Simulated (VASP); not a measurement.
# CaSc7 (a cell with a defect) in VASP: notebook, part 2 of 2

VASP 6.6.1.

## (3) Single point, PBE

Contents of INCAR:

```
PREC = Accurate
ENCUT = 520
EDIFF = 1E-7
ISMEAR = 0
SIGMA = 0.1
LREAL = False
LASPH = True
NELM = 100
ALGO = Fast
ISIF = 2
LWAVE = False
LCHARG = False
GGA = PE
NBANDS = 54
```

Contents of KPOINTS:

```
regular mesh
0
Gamma
  3 2 3
```

Contents of POSCAR:

```
CaSc7
1.0
   -2.3505730000      4.5562170000      2.2707450000
    4.6523830000     -0.0364410000      4.5656080000
    2.2535640000      4.4956490000     -2.2466170000
Sc Ca
7 1
Direct
    1.0105657360      0.9641801563      0.0701653762
    0.9477894526      0.5224074176      0.0730189639
    0.4729785819      0.4625107322      0.5202486445
    0.4700587577      0.8344026731      0.0275686036
    0.4851111556     -0.0042325689      0.5304787066
    0.0179355147      0.2807725408      0.5254070180
    0.0358846495      0.7611237534      0.5381734341
    0.5259455253      0.2481015606      0.0144273108
```

Potentials or basis: VASP PAW PBE potentials, release 64 (Sc_sv, Ca_sv).

The run is started by

```sh
> cat potpaw_PBE.64/Sc_sv/POTCAR potpaw_PBE.64/Ca_sv/POTCAR > POTCAR
> mpirun -np 1 vasp_std > vasp.out
```

It took 9 min on 1 thread of Intel Xeon Platinum 8488C (Sapphire Rapids), shared host; peak memory 0.33 GiB.

Results (log left out):

| Quantity | Value |
| --- | --- |
| Free energy | -42.1844 eV |
| Pressure | 6.5 GPa |
| Largest force | 3.293 eV/Å |
| Band gap on the k mesh | none (metal or under the smearing width) |

Forces on the atoms (eV/Å):
```
Sc   1.403 -1.204  1.066
Sc  -0.638  0.377  1.005
Sc   1.410  0.819  1.038
Sc  -2.620  0.784 -1.834
Sc  -0.517  0.284  0.467
Sc  -0.421 -0.400 -1.217
Sc   0.475 -0.185 -1.199
Ca   0.909 -0.477  0.674
```

Stress tensor (GPa, compression positive):
```
4.68 1.42 0.44
1.42 7.53 0.42
0.44 0.42 7.15
```

Levels at points of the mesh, in eV from the Fermi level:
```csv
k point,band 39,band 40,band 41,band 42,band 43,band 44,band 45,band 46,band 47,band 48
"(0.00, 0.00, 0.00)",-0.79,-0.69,-0.47,-0.03,0.06,0.22,0.29,0.34,0.53,0.57
"(0.00, 0.50, 0.00)",-0.71,-0.65,-0.41,-0.29,-0.15,-0.14,-0.04,0.03,0.52,0.66
```

Caveat: the k mesh is coarse (spacing up to 0.48 Å⁻¹), so the values aren't converged.

## (4) Single point, PBE

Contents of INCAR:

```
PREC     = Accurate       # precision mode
ENCUT    = 520            # plane-wave cutoff, eV
EDIFF    = 1E-6           # SCF threshold, eV
ISMEAR   = 0              # smearing method
SIGMA    = 0.1            # smearing width, eV
LREAL    = False          # projectors in reciprocal space
LASPH    = True           # aspherical terms in the spheres
NELM     = 100            # most SCF steps
ALGO     = Fast           # electronic algorithm
ISIF     = 2              # what is computed and relaxed
LWAVE    = False          # write WAVECAR
LCHARG   = False          # write CHGCAR
GGA      = PE             # functional
NBANDS   = 54             # bands
```

KPOINTS is that of step 3.

Contents of POSCAR:

```
CaSc7
1.0
   -2.3505730000      4.5562170000      2.2707450000
    4.6523830000     -0.0364410000      4.5656080000
    2.2535640000      4.4956490000     -2.2466170000
Sc Ca
7 1
Direct
    1.0132323439      0.9753672746      0.0629844386
    0.9681208671      0.5412246646      0.0614747760
    0.4728247576      0.4714215160      0.5351033572
    0.4704235331      0.8210313106      0.0192511700
    0.4913403384     -0.0097691215      0.5174017813
    0.0119211135      0.2699337229      0.5274233987
    0.0171548125      0.7535146713      0.5619657539
    0.5206801361      0.2463523630      0.0138172795
```

Potentials or basis: VASP PAW PBE potentials, release 64 (Sc_sv, Ca_sv).

The run is started by

```sh
> cat potpaw_PBE.64/Sc_sv/POTCAR potpaw_PBE.64/Ca_sv/POTCAR > POTCAR
> mpirun -np 1 vasp_std > vasp.out
```

OUTCAR:

```text
PREC = Accurate
   ENCUT = 520
   EDIFF = 1E-6
   ISMEAR = 0
   LREAL = False
   LASPH = True
   NELM = 100
   ISIF = 2
   GGA = PE

 ion  position               nearest neighbor table
   1  0.013  0.975  0.063-   4 2.71   2 2.84   7 3.11   7 3.11   5 3.17   6 3.20   8 3.25   4 3.27
                             5 3.31
   2  0.968  0.541  0.061-   1 2.84   7 3.01   3 3.15   7 3.18   6 3.19   8 3.21   4 3.27   3 3.36
                             6 3.38
[... 783 lines left out ...]
  Total        5.8138549      7.4127666      7.6567881      1.1682689      0.1251646      0.8926543
  in kB       48.9649183     62.4311265     64.4863019      9.8392876      1.0541498      7.5180317
  external PRESSURE =      58.6274489 kB  Pullay stress =       0.0000000 kB

 VOLUME and BASIS-vectors are now :
 -----------------------------------------------------------------------------
  energy-cutoff  :      520.00
  volume of cell :      190.23
      direct lattice vectors                 reciprocal lattice vectors
    -2.350573000  4.556217000  2.270745000    -0.107464632  0.109028545  0.110377355
     4.652383000 -0.036441000  4.565608000     0.107470125  0.000859823  0.109523014
     2.253564000  4.495649000 -2.246617000     0.109783593  0.111946823 -0.110976648

 POSITION                                       TOTAL-FORCE (eV/Angst)
 -----------------------------------------------------------------------------------
      4.64862      0.30790      4.34169         1.300868     -0.928864      0.818454
      0.38088      4.66761      4.53127        -0.565055      0.242950     -0.105730
      2.28771      4.54275      2.02382         0.850353      0.376843      1.037967
      2.75737      2.19998      4.77347        -2.204358      0.848474     -1.552234
      4.61800      4.52862      4.47431        -0.226897      0.294012      0.214256
      2.41640      2.41559      0.07456        -0.266404     -0.174894     -0.789463
      4.73174      2.57710      2.21668         0.154283     -0.596824     -0.360411
     -0.04663      2.42547      2.27604         0.957210     -0.061697      0.737161
 -----------------------------------------------------------------------------------
    total drift:                                0.000019     -0.000837     -0.001297

  FREE ENERGIE OF THE ION-ELECTRON SYSTEM (eV)
  ---------------------------------------------------
  free  energy   TOTEN  =       -42.9839549700 eV

  energy  without entropy=      -42.9107540426  energy(sigma->0) =      -42.94735451
```

It took 5.5 min on 1 thread of Intel Xeon Platinum 8488C (Sapphire Rapids), shared host; peak memory 0.32 GiB.

Results:

* Free energy: -42.9840 eV
* Pressure: 5.9 GPa
* Largest force: 2.826 eV/Å
* Band gap on the k mesh: none (metal or under the smearing width)

Forces on the atoms (eV/Å):
```
Sc   1.301 -0.929  0.818
Sc  -0.565  0.243 -0.106
Sc   0.850  0.377  1.038
Sc  -2.204  0.848 -1.552
Sc  -0.227  0.294  0.214
Sc  -0.266 -0.175 -0.789
Sc   0.154 -0.597 -0.360
Ca   0.957 -0.062  0.737
```

Levels at points of the mesh, in eV from the Fermi level:
```csv
k point,band 40,band 41,band 42,band 43,band 44,band 45,band 46,band 47
"(0.00, 0.00, 0.00)",-0.64,-0.52,0.02,0.12,0.22,0.25,0.35,0.51
"(0.00, 0.50, 0.00)",-0.64,-0.37,-0.31,-0.21,-0.11,-0.07,0.00,0.43
```

Caveat: the k mesh is coarse (spacing up to 0.48 Å⁻¹), so the values aren't converged.
